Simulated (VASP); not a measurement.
Consider the following.

```
Cu
1.0
    0.00000     1.78834     1.78834
    1.78834     0.00000     1.78834
    1.78834     1.78834     0.00000
Cu
1
Direct
  0.00000   0.00000   0.00000
```

Calculation: r2SCAN meta-GGA, VASP's PBE PAW potentials (set 64) (plane waves; VASP). Numerical set-up: 480 eV cut-off, 22×22×22 Γ-centred mesh, first-order Methfessel-Paxton smearing of 0.10 eV, potentials Cu.

Each row applies one change to this cell, which was relaxed at other settings and keeps the small stress of the first row; at a fixed cut-off the stress holds a Pulay part, so it need not integrate to ΔE exactly. Stress is in GPa, positive when the cell is compressed.

| change | ΔE (meV/atom) | σxx | σyy | σzz | largest shear component, with its sign (GPa) | largest force (eV/Å) |
|---|---|---|---|---|---|---|
| none | 0.0 | 0.37 | 0.37 | 0.37 | 0.00 | 0.000 |
| isotropic strain of +0.5 % | 0.4 | -2.04 | -2.04 | -2.04 | 0.00 | 0.000 |
| isotropic strain of -0.5 % | 2.3 | 2.96 | 2.96 | 2.96 | 0.00 | 0.000 |
| isotropic strain of +1.0 % | 3.3 | -4.26 | -4.26 | -4.26 | 0.00 | 0.000 |
| isotropic strain of -1.0 % | 7.4 | 5.75 | 5.75 | 5.75 | 0.00 | 0.000 |
| isotropic strain of +1.5 % | 8.6 | -6.30 | -6.30 | -6.30 | 0.00 | 0.000 |
| isotropic strain of -1.5 % | 15.5 | 8.76 | 8.76 | 8.76 | 0.00 | 0.000 |
| isotropic strain of +2.0 % | 16.1 | -8.16 | -8.16 | -8.16 | 0.00 | 0.000 |
| isotropic strain of -2.0 % | ? | ? | ? | ? | ? | ? |
| isotropic strain of +2.5 % | 25.4 | -9.72 | -9.72 | -9.72 | 0.00 | 0.000 |
| isotropic strain of -2.5 % | ? | ? | ? | ? | ? | ? |
| isotropic strain of +3.0 % | 36.8 | -11.37 | -11.37 | -11.37 | 0.00 | 0.000 |
| isotropic strain of -3.0 % | 59.5 | 19.25 | 19.25 | 19.25 | 0.00 | 0.000 |

Question: Some entries are withheld; supply them.

Answer: 
- isotropic strain of -2.0 %, ΔE (meV/atom): 26.8
- isotropic strain of -2.0 %, σxx: 12.00
- isotropic strain of -2.0 %, σyy: 12.00
- isotropic strain of -2.0 %, σzz: 12.00
- isotropic strain of -2.0 %, largest shear component, with its sign (GPa): 0.00
- isotropic strain of -2.0 %, largest force (eV/Å): 0.000
- isotropic strain of -2.5 %, ΔE (meV/atom): 41.4
- isotropic strain of -2.5 %, σxx: 15.49
- isotropic strain of -2.5 %, σyy: 15.49
- isotropic strain of -2.5 %, σzz: 15.49
- isotropic strain of -2.5 %, largest shear component, with its sign (GPa): 0.00
- isotropic strain of -2.5 %, largest force (eV/Å): 0.000

Failed runs are left out, and for metals the shear rows, which the mesh's noise covers.

The compound is Cu in the fcc structure.
